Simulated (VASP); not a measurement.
Data:

```
KCl
1.0
    0.00000     3.14500     3.14500
    3.14500     0.00000     3.14500
    3.14500     3.14500     0.00000
K Cl
1 1
Direct
  0.00000   0.00000   0.00000
  0.50000   0.50000   0.50000
```

The numbers are results of r2SCAN meta-GGA, VASP's PBE PAW potentials (set 64) (plane waves; VASP), not measurements. Numerical set-up: 400 eV cut-off, 9×9×9 Γ-centred mesh, Gaussian smearing of 0.010 eV, potentials K_sv Cl.

Q: Give the direction-averaged independent-particle dielectric function (no local fields, no excitons; a broadening of 0.1 eV leaves a tail below the gap, and fine structure carries the noise of the k-mesh).

A: 
| ħω (eV) | ε₁ | ε₂ |
|---|---|---|
| 0.00 | 2.43 | 0.00 |
| 0.40 | 2.43 | 0.00 |
| 0.80 | 2.44 | 0.00 |
| 1.30 | 2.45 | 0.00 |
| 1.70 | 2.47 | 0.01 |
| 2.20 | 2.50 | 0.01 |
| 2.60 | 2.52 | 0.01 |
| 3.10 | 2.57 | 0.01 |
| 3.50 | 2.62 | 0.01 |
| 4.00 | 2.69 | 0.02 |
| 4.40 | 2.76 | 0.02 |
| 4.80 | 2.86 | 0.03 |
| 5.30 | 3.03 | 0.04 |
| 5.70 | 3.26 | 0.10 |
| 6.20 | 3.52 | 0.59 |
| 6.60 | 3.74 | 0.50 |
| 7.10 | 3.74 | 0.69 |
| 7.50 | 4.46 | 1.96 |
| 8.00 | 3.73 | 2.28 |
| 8.40 | 2.68 | 3.39 |
| 8.90 | 1.28 | 2.48 |
| 9.30 | 1.40 | 2.40 |
| 9.70 | 1.69 | 1.58 |
| 10.20 | 2.50 | 1.11 |
| 10.60 | 3.02 | 2.24 |
| 11.10 | 1.82 | 3.72 |
| 11.50 | 0.90 | 3.61 |
| 12.00 | 0.31 | 2.53 |
| 12.40 | -0.35 | 1.39 |
| 12.90 | 0.18 | 0.94 |
| 13.30 | 0.78 | 0.73 |
| 13.80 | 0.73 | 0.78 |
ε₂ peaks at 8.3 eV (height 3.8), 11.0 eV (height 3.8); ε₁(0) averages 2.43, so the electronic refractive index below the gap tends to √2.43 = 1.56.

The compound is KCl in the rock salt structure. The cell was not relaxed at this level.
